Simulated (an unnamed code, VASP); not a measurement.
**Si47C48 (C_Si-V_C (Si site 2) axial): VASP beside the unnamed code**

Aim: how closely do two programs agree when they are given the same cell, functional and k mesh? The cell is taken from a series of runs on this material, whose earlier steps may have relaxed, scaled, displaced or heated it; both programs get it as it stands.

Main program and level: unnamed code; plane waves, with VASP 6.6.1 beside it; PBE.

### Step 1. The starting structure

The cell holds 95 atoms: 47 Si and 48 C. Cell: a = 10.718 Å, b = 10.718 Å, c = 10.129 Å, α = 90.0°, β = 90.0°, γ = 120.0°. It derives from SiC (SiC (P6_3mc)). Nearest the centre at fractional (0.667, 0.500, 0.844): C84 at 1.53 Å, C90 at 2.23 Å, C88 at 2.24 Å, C76 at 2.24 Å, Si47 at 2.42 Å, Si45 at 2.43 Å, Si35 at 2.43 Å, Si44 at 3.16 Å.

### Step 2. The unnamed code: single point, PBE

The unnamed code runs on its default PAW (the set named soft_2) files.

With cell and atoms fixed, the geometry can't cause a difference; cores, projectors, grids and the points listed under the comparison can.

Contents of input.yaml:

```yaml
crystal:
  lattice:
    - [9.28237719, 5.35918297, 0.0]
    - [-9.28237719, 5.35918297, 0.0]
    - [0.0, 0.0, 10.12929976]
  atoms:
    - { symbol: Si, position: [-0.00169470635, -0.00161477913, 0.50105140623] }
    - { symbol: Si, position: [0.16687183877, 0.33210914237, 0.50104738891] }
    - { symbol: Si, position: [0.33246322801, 0.1655065989, 0.50029965841] }
    - { symbol: Si, position: [3.55526e-06, 0.33274154446, 0.25082699509] }
    - { symbol: Si, position: [0.1657847797, 0.16523992221, 0.25082752786] }
    - { symbol: Si_a, position: [0.33220491333, -0.00116369813, 0.25082818923] }
    - { symbol: Si, position: [-0.00056198519, 0.16581240923, 0.74774887638] }
    - { symbol: Si, position: [0.16453746248, -0.00241532787, 0.74956628425] }
    - { symbol: Si, position: [0.34118491974, 0.3364839367, 0.74890178038] }
    - { symbol: Si, position: [-0.0016525675, -0.00279244278, 1.00053587566] }
    - { symbol: Si, position: [0.16801900023, 0.33332256001, 1.00053667027] }
    - { symbol: Si, position: [0.33215776495, 0.16519938282, 1.00117648763] }
    - { symbol: C, position: [-0.00125487446, -0.00149554832, 0.18732484669] }
    - { symbol: C, position: [0.16674496972, 0.33243692319, 0.18733021447] }
    - { symbol: C, position: [0.33241724457, 0.16546217781, 0.18786844576] }
    - { symbol: C, position: [-0.00398991966, -0.00531161381, 0.68788993151] }
    - { symbol: C, position: [0.17056536507, 0.33351858943, 0.68788711573] }
    - { symbol: C, position: [0.33225579741, 0.1653021126, 0.68747329191] }
    - { symbol: C, position: [0.00020425829, 0.33265561261, 0.43870832317] }
    - { symbol: C, position: [0.16551039929, 0.16505342207, 0.43870487699] }
    - { symbol: C_b, position: [0.33201240462, -0.0014458881, 0.43870627814] }
    - { symbol: C, position: [-0.00056050001, 0.16581159839, 0.9373184722] }
    - { symbol: C, position: [0.16542784546, -0.00152988386, 0.93826198208] }
    - { symbol: C, position: [0.3374766892, 0.33324940593, 0.93799940517] }
    - { symbol: Si, position: [-0.00024673392, 0.49916114945, 0.50030364481] }
    - { symbol: Si, position: [0.16534096434, 0.83134487675, 0.50105066733] }
    - { symbol: Si, position: [0.33390943516, 0.66619779975, 0.50104272672] }
    - { symbol: Si, position: [-0.00021226879, 0.83283476941, 0.25155065973] }
    - { symbol: Si, position: [0.16641923171, 0.66556161503, 0.25082960307] }
    - { symbol: Si, position: [0.33240691008, 0.49915778503, 0.25155975157] }
    - { symbol: Si, position: [-0.00897232751, 0.66140342805, 0.74891346648] }
    - { symbol: Si, position: [0.16766487788, 0.49915463002, 0.74956647828] }
    - { symbol: Si, position: [0.33277180354, 0.83248855456, 0.74774880794] }
    - { symbol: Si, position: [6.570519e-05, 0.49915919776, 1.00117220068] }
    - { symbol: Si, position: [0.16417083923, 0.83139651425, 1.00053154996] }
    - { symbol: Si, position: [0.33384963811, 0.66499148526, 1.0005374106] }
    - { symbol: C, position: [-0.00020936501, 0.49915378438, 0.18786753396] }
    - { symbol: C, position: [0.16546434996, 0.83179437772, 0.18732495894] }
    - { symbol: C, position: [0.3334623893, 0.66586922006, 0.18732714209] }
    - { symbol: C, position: [-4.845088e-05, 0.49915726885, 0.68747692066] }
    - { symbol: C, position: [0.16164337195, 0.82905277216, 0.68788994068] }
    - { symbol: C, position: [0.33619811722, 0.66478705166, 0.68788487221] }
    - { symbol: C, position: [-0.0012977124, 0.83174405032, 0.43899997589] }
    - { symbol: C, position: [0.16670229883, 0.66565323847, 0.43870669171] }
    - { symbol: C, position: [0.33352018174, 0.49915606219, 0.43900511813] }
    - { symbol: C, position: [-0.00525039579, 0.66188205622, 0.93800667142] }
    - { symbol: C, position: [0.16679477264, 0.49915705433, 0.93826313763] }
    - { symbol: C, position: [0.33277161849, 0.83249066895, 0.93731765814] }
    - { symbol: Si, position: [0.49906794212, -8.465868e-05, 0.50105034566] }
    - { symbol: Si, position: [0.66611160734, 0.3360365184, 0.50051932606] }
    - { symbol: Si, position: [0.83314907957, 0.16695526743, 0.50105211501] }
    - { symbol: Si, position: [0.49841959389, 0.33145887582, 0.25169253313] }
    - { symbol: Si, position: [0.66610870602, 0.16546283693, 0.25155533036] }
    - { symbol: Si, position: [0.83252043775, -0.00053523149, 0.25082517866] }
    - { symbol: Si, position: [0.50343949796, 0.17423703471, 0.748906866] }
    - { symbol: Si, position: [0.66610925753, 0.00071743681, 0.74956468246] }
    - { symbol: Si, position: [0.82877485551, 0.33690381884, 0.74890204744] }
    - { symbol: Si, position: [0.50028747878, 0.00108187187, 1.00053145188] }
    - { symbol: Si, position: [0.66613565805, 0.33193129429, 1.00567185193] }
    - { symbol: Si, position: [0.83193572381, 0.16689633344, 1.00053505932] }
    - { symbol: C, position: [0.49939464512, -0.00020390724, 0.18732284597] }
    - { symbol: C, position: [0.66610680923, 0.33335526561, 0.18932743174] }
    - { symbol: C, position: [0.83281928771, 0.16650440465, 0.18732560022] }
    - { symbol: C, position: [0.50047278706, 0.00361261439, 0.6878878426] }
    - { symbol: C, position: [0.66610581022, 0.35201666439, 0.68696798729] }
    - { symbol: C, position: [0.83174558999, 0.16924839114, 0.6878910344] }
    - { symbol: C, position: [0.49856206717, 0.33160291783, 0.43730796807] }
    - { symbol: C, position: [0.66611243602, 0.16656396971, 0.43900497177] }
    - { symbol: C, position: [0.83261330343, -0.00025027962, 0.43870715449] }
    - { symbol: C, position: [0.50021166945, 0.17053549427, 0.93800269009] }
    - { symbol: C, position: [0.66611436346, -0.00016261367, 0.93826139918] }
    - { symbol: C, position: [0.83202602618, 0.33642151959, 0.93800161762] }
    - { symbol: Si, position: [0.50299288539, 0.49915361205, 0.50052250239] }
    - { symbol: Si, position: [0.66611271204, 0.83280081342, 0.50030141293] }
    - { symbol: Si, position: [0.82923234068, 0.66227226983, 0.50051732704] }
    - { symbol: Si, position: [0.49969599424, 0.83305676789, 0.25082410261] }
    - { symbol: Si, position: [0.6661210435, 0.666848447, 0.25169437767] }
    - { symbol: Si, position: [0.83379160011, 0.49915885487, 0.25169623081] }
    - { symbol: Si, position: [0.5038548202, 0.66182310437, 0.74889911048] }
    - { symbol: C_c, position: [0.66610163898, 0.49913767669, 0.69250853924] }
    - { symbol: Si_f, position: [0.82836000628, 0.82407249404, 0.7489146815] }
    - { symbol: Si, position: [0.49881252804, 0.49917176862, 1.00567521956] }
    - { symbol: Si, position: [0.66611762885, 0.83311383347, 1.00117468957] }
    - { symbol: Si_e, position: [0.83327247284, 0.66630527003, 1.00566053925] }
    - { symbol: C, position: [0.50031261296, 0.49915408866, 0.18931933854] }
    - { symbol: C, position: [0.66610804389, 0.83284252169, 0.18786661492] }
    - { symbol: C, position: [0.83190803728, 0.66495354307, 0.18932949091] }
    - { symbol: C, position: [0.51896983452, 0.49915026454, 0.68696518329] }
    - { symbol: C, position: [0.66611300744, 0.83300236028, 0.68747706706] }
    - { symbol: C_d, position: [0.81324987062, 0.64629109727, 0.68696655376] }
    - { symbol: C, position: [0.4996076575, 0.83324902311, 0.43870578152] }
    - { symbol: C, position: [0.66611595077, 0.66670857618, 0.43731416091] }
    - { symbol: C, position: [0.83366436277, 0.49915726957, 0.43731840842] }
    - { symbol: C, position: [0.50338001013, 0.66507488508, 0.93799695938] }
    - { symbol: C_g, position: [0.82882985579, 0.82777840788, 0.93800812861] }
basis:
  ecutwfc: 420
  xc_grid: 2
hamiltonian:
  xc: pbe
kpoints:
  mp_grid: { grid: [1, 1, 1] }
scf:
  occupations: { method: fermi_dirac, width: 0.01 }
  max_iter: 60
output:
  forces: true
  eigenvalues: true
  core_levels:
    shells:
      Si_a: "2p"
      C_b: "1s"
      C_c: "1s"
      C_d: "1s"
      Si_e: "2p"
      Si_f: "2p"
      C_g: "1s"
    eps_inf: [7.02, 7.02, 7.32]
```

The run is started by

```bash
$ dft run input.yaml --threads 4 --pin off --max-ram 9420MiB --backend cpu --events-out ev --progress --plain --runs-dir out
```

Numbers of over 12 decimals in the logs are rounded to 6 here.

Output:

```text
Engine: dft, aarch64-unknown-linux-gnu
Pseudopotentials: kind: paw
Pseudopotential: Si, paw, valence charge 4, recommended cutoff 420 eV (normal), Si.paw
Pseudopotential: C, paw, valence charge 4, recommended cutoff 420 eV (normal), C.paw
Functional definition: PBE
  parameter kappa = 0.804
  parameter beta = 0.066725
  exchange = pbe_x(kappa = kappa, mu = beta*pi^2/3)
  correlation = pbe_c(beta = beta)
Crystal: 95 atoms, lattice volume = 1007.783 Å³
Basis set: ecut = 420 eV, 19671 PW (Γ), exchange–correlation on 144×144×144 points (8 copies of the dense FFT grid, shifted against one another)
Bands: 285, of which v1, the nominal top of the filled ones, is band 190 counted from 1 (189 counted from 0)
Symmetry: 1 space group operations
Space group: P1 (ITA 1), of the structure as read, at distance tolerance 1.0e-4 Å
k-points: 1
Non-local potential: Si, projectors of the file, l = 0: 2, l = 1: 2, l = 2: 2
Non-local potential: C, projectors of the file, l = 0: 2, l = 1: 2, l = 2: 1
PAW form: soft (Blöchl's): semilocal exchange-correlation on the pseudo side does not see the compensation charge
PAW one-centre angular grid: Si, 110 points (default); XC on 64 Gauss nodes
PAW one-centre angular grid: C, 110 points (default); XC on 64 Gauss nodes
Initial density: superposition of atomic densities (neutral atoms: chi_scale 0, normalization atom), corrected by the library's trained network
Initial wavefunctions: pseudopotential atomic-orbital guess
Functional: x = pbe(κ = 0.804, μ = 0.219515), c = pbe(β = 0.066725)
SCF iter   1: F=—  HF=-41940.986419 eV  |F-HF|=—  |Δ(HF+E_count)|=         —  Δρ=7.24e-3  dr2=1.42e0  ethr=1.77e-3  ⟨swp⟩=6.0  Hψ=1324  notcnv=0  defer=36
preconditioner: auto → Resta (q_TF=auto, 2.319 Å⁻¹)  ε∞=4.8  [insulator: Δε(μ)=1.006 eV  Ē_g=11.722 eV  σ=0.010 eV  W_gap=1.00  n_scr=210 (ndim 8)  ℏωp=22.8 eV  f_vac=0.000  D(μ)=0.00/eV (n_scr^D=0)  ε∞_Penn≈4.8]
SCF iter   2: F=—  HF=-41940.753999 eV  |F-HF|=—  |Δ(HF+E_count)|=   2.32e-1  Δρ=3.37e-3  dr2=4.01e-1  ethr=3.73e-4  ⟨swp⟩=2.0  Hψ=343  notcnv=0  defer=75
SCF iter   3: F=—  HF=-41940.658810 eV  |F-HF|=—  |Δ(HF+E_count)|=   9.52e-2  Δρ=8.61e-4  dr2=1.32e-2  ethr=1.06e-4  ⟨swp⟩=3.0  Hψ=344  notcnv=0  defer=87
SCF iter   4: F=—  HF=-41940.655758 eV  |F-HF|=—  |Δ(HF+E_count)|=   3.05e-3  Δρ=2.31e-4  dr2=8.52e-4  ethr=3.49e-6  ⟨swp⟩=2.0  Hψ=525  notcnv=0  defer=87
SCF iter   5: F=—  HF=-41940.655640 eV  |F-HF|=—  |Δ(HF+E_count)|=   1.18e-4  Δρ=5.25e-5  dr2=3.16e-5  ethr=2.24e-7  ⟨swp⟩=2.0  Hψ=388  notcnv=0  defer=87
SCF iter   6: F=—  HF=-41940.656964 eV  |F-HF|=—  |Δ(HF+E_count)|=   1.32e-3  Δρ=1.40e-5  dr2=1.61e-6  ethr=8.32e-9  ⟨swp⟩=2.0  Hψ=388  notcnv=0  defer=87
SCF iter   7: F=—  HF=-41940.656964 eV  |F-HF|=—  |Δ(HF+E_count)|=   7.01e-7  Δρ=2.94e-6  dr2=1.03e-7  ethr=4.25e-10  ⟨swp⟩=2.0  Hψ=388  notcnv=0  defer=87
SCF iter   8: F=-41940.656965 eV  HF=-41940.656965 eV  |F-HF|=1.31e-9  |Δ(HF+E_count)|=   1.77e-8  Δρ=6.78e-7  dr2=4.91e-9  ethr=2.63e-11  ⟨swp⟩=15.0  Hψ=1705  notcnv=0
SCF 1 converged in 8 iterations: F = -41940.656965 eV  dr2 = 4.91e-9
  greatest PAW one-centre occupation: 0.646 electrons in one spin orbital (limit 2), on the C atom at site 47 (counted from 0), in its partial waves of l = 0
── core hole 1/7: 2p of Si_a 5 ──
── 2p of Si_a 5: 89.964 eV over the cell without the hole, in 11 iterations ──
── core hole 2/7: 1s of C_b 20 ──
── 1s of C_b 20: 271.607 eV over the cell without the hole, in 12 iterations ──
── core hole 3/7: 1s of C_c 79 ──
── 1s of C_c 79: 272.734 eV over the cell without the hole, in 11 iterations ──
── core hole 4/7: 2p of Si_f 80 ──
── 2p of Si_f 80: 89.866 eV over the cell without the hole, in 13 iterations ──
── core hole 5/7: 2p of Si_e 83 ──
── 2p of Si_e 83: 89.669 eV over the cell without the hole, in 16 iterations ──
── core hole 6/7: 1s of C_d 89 ──
── 1s of C_d 89: 272.267 eV over the cell without the hole, in 13 iterations ──
── core hole 7/7: 1s of C_g 94 ──
── 1s of C_g 94: 271.894 eV over the cell without the hole, in 13 iterations ──
SCF converged after 8 iterations
Free energy (F): -41940.656965 eV
Harris-Foulkes:  -41940.656965 eV  (|F-HF|=1.31e-9)
Internal energy: -41940.656965 eV  (E = F + TS)
E sigma→0 (E₀):  -41940.656965 eV
Fermi energy:    10.973967 eV
--- Per-component energies (eV) ---
  E_band       = 1242.246110
  E_kinetic    = 6405.757150
  E_local      = -5300.044729  (includes V_loc(G=0)·N_el)
  E_nonlocal   = 2448.858090
  E_hartree    = 1645.759131
  E_xc         = -4983.831588
  E_vxc        = -5170.250500  (∫ρ·V_xc dr)
  E_paw        = -28861.608571  (= ΣΔE_a)
  E_vpaw       = -433.593253  (= ΣTr[D̂ρ^β])
  E_aug_tail   = 0.000584  (compensation charges beyond the density's cutoff)
  E_ewald      = -13295.547031
  E_smearing   = -0.000000  (= −TS)
  E_closure    = -0.000000  (closes the sum)
[...]
atom  34  Si       0.00088381    -0.00063181    -0.00025862
  atom  35  Si       0.00096118     0.00117990     0.00060739
  atom  36  Si       0.00127690     0.00060227    -0.00143573
  atom  37  C       -0.00110615    -0.00080830     0.00138551
  atom  38  C       -0.00073929    -0.00001007     0.00080432
  atom  39  C       -0.00032901    -0.00039813     0.00059180
  atom  40  C        0.00025668    -0.00053690    -0.00041137
  atom  41  C       -0.00069308     0.00105116    -0.00091413
  atom  42  C       -0.00036534     0.00001986    -0.00079926
  atom  43  C       -0.00021546     0.00273388    -0.00033567
  atom  44  C        0.00003750    -0.00001479    -0.00056070
  atom  45  C       -0.00276438    -0.00189141    -0.00070075
  atom  46  C       -0.00083666    -0.00285407     0.00068202
  atom  47  C       -0.00151203    -0.00114089     0.00070734
  atom  48  C       -0.00046372     0.00046705     0.00047895
  atom  49  Si       0.00062974     0.00228457    -0.00097744
  atom  50  Si       0.00232567    -0.00143760    -0.00132754
  atom  51  Si      -0.00104129    -0.00092200    -0.00104309
  atom  52  Si      -0.00158338     0.00219859    -0.00202867
  atom  53  Si       0.00001298    -0.00006460     0.00182839
  atom  54  Si      -0.00097821     0.00085405     0.00137070
  atom  55  Si       0.00272285    -0.00204798     0.00016839
  atom  56  Si      -0.00140319     0.00082121     0.00108525
  atom  57  Si       0.00346312    -0.00139612     0.00121420
[...]
atom  80  C_c     -0.00219158     0.00358689    -0.00742290
  atom  81  Si_f     0.00018503     0.00181479    -0.00039508
[...]
atom  84  Si_e    -0.00039603     0.00461765     0.00152287
[...]
atom  86  C        0.00170348    -0.00106277     0.00153825
  atom  87  C        0.00015810    -0.00326413    -0.00303928
  atom  88  C       -0.00584298    -0.00361116     0.00128272
  atom  89  C        0.00000297    -0.00090804    -0.00064085
  atom  90  C_d     -0.00028799     0.00505703     0.00115638
  atom  91  C        0.00047811     0.00058349    -0.00064573
  atom  92  C       -0.00000288    -0.00097099    -0.00032576
  atom  93  C       -0.00042643    -0.00098531    -0.00133448
  atom  94  C       -0.00198847     0.00104038     0.00123922
  atom  95  C_g      0.00102360    -0.00201268     0.00078057
  max |Σ_I F_I| component: 4.72e-5 eV/Å
--- Band table (eV) ---
  k-point 0: bands = [... 186 lower, 8.9555, 9.0984, 9.0985, 10.7079, 11.2462, 11.2477, 11.5526, 11.5629, ... 91 higher]
--- Core levels from the valence top (the input states a gap; a hole's nearest image at 10.1 Å) ---
  the holes have spin, beside a run without
  atom         alike  shell      binding/eV   shift/eV difference/eV images/eV   SCF
  Si_a 5           1     2p         100.971     +0.000        89.964    +0.289    11
  C_b 20           1     1s         282.599     +0.000       271.607    +0.289    12
  C_c 79           1     1s         283.694     +1.095       272.734    +0.289    11
  Si_f 80          1     2p         100.868     -0.103        89.866    +0.289    13
  Si_e 83          1     2p         100.627     -0.344        89.669    +0.289    16
  C_d 89           1     1s         283.252     +0.653       272.267    +0.289    13
  C_g 94           1     1s         282.878     +0.279       271.894    +0.289    13
  the dataset of Si_a with a 2p hole: scattering error 0.000 eV (0.000 eV in the local channel); free atom: scalar-relativistic, large and small components
  the two lines of Si_a's 2p: 2p1/2 +0.408 eV and 2p3/2 -0.204 eV off its levels, 1 : 2 in strength
  the dataset of C_b with a 1s hole: scattering error 0.003 eV (0.001 eV in the local channel); free atom: scalar-relativistic, large and small components
  the dataset of C_c with a 1s hole: scattering error 0.003 eV (0.001 eV in the local channel); free atom: scalar-relativistic, large and small components
  the dataset of Si_f with a 2p hole: scattering error 0.000 eV (0.000 eV in the local channel); free atom: scalar-relativistic, large and small components
  the two lines of Si_f's 2p: 2p1/2 +0.408 eV and 2p3/2 -0.204 eV off its levels, 1 : 2 in strength
  the dataset of Si_e with a 2p hole: scattering error 0.000 eV (0.000 eV in the local channel); free atom: scalar-relativistic, large and small components
  the two lines of Si_e's 2p: 2p1/2 +0.408 eV and 2p3/2 -0.204 eV off its levels, 1 : 2 in strength
  the dataset of C_d with a 1s hole: scattering error 0.003 eV (0.001 eV in the local channel); free atom: scalar-relativistic, large and small components
  the dataset of C_g with a 1s hole: scattering error 0.003 eV (0.001 eV in the local channel); free atom: scalar-relativistic, large and small components
  the highest filled level without a hole stands at 10.7079 eV, at the point (0.0000, 0.0000, 0.0000)
  Si_a 5 2p: the alignment adds +0.0105 eV (standard deviation 0.0199 over 48 far atoms)
  C_b 20 1s: the alignment adds -0.0042 eV (standard deviation 0.0284 over 48 far atoms)
  C_c 79 1s: the alignment adds -0.0362 eV (standard deviation 0.0386 over 49 far atoms)
  Si_f 80 2p: the alignment adds +0.0060 eV (standard deviation 0.0207 over 49 far atoms)
  Si_e 83 2p: the alignment adds -0.0384 eV (standard deviation 0.0684 over 47 far atoms)
  C_d 89 1s: the alignment adds -0.0119 eV (standard deviation 0.0289 over 48 far atoms)
  C_g 94 1s: the alignment adds -0.0122 eV (standard deviation 0.0282 over 49 far atoms)
  a level is its difference with the images' term at an eps_inf of [7.02, 7.02, 7.32], the alignment and the highest filled level
```

Wall time 5.7 min (4 threads of Arm Neoverse N1, shared host); peak memory 1.9 GiB.

(Part 1 of 2 ends here.)

[Lines on the potential files, build, host, timing and source positions are cut from VASP's logs without a mark.]

[Logs are printed without paths, hosts, clocks, repeated set-up lines and the standing remarks that a program may print on its own settings, such as how far it seeks lower states.]

[Hosts, paths, dates, database ids (printed as entryN), source tags and the programs' standing remarks are cut or masked in the printed files.]

[VASP runs that did not converge can be left out without a line of their own.]
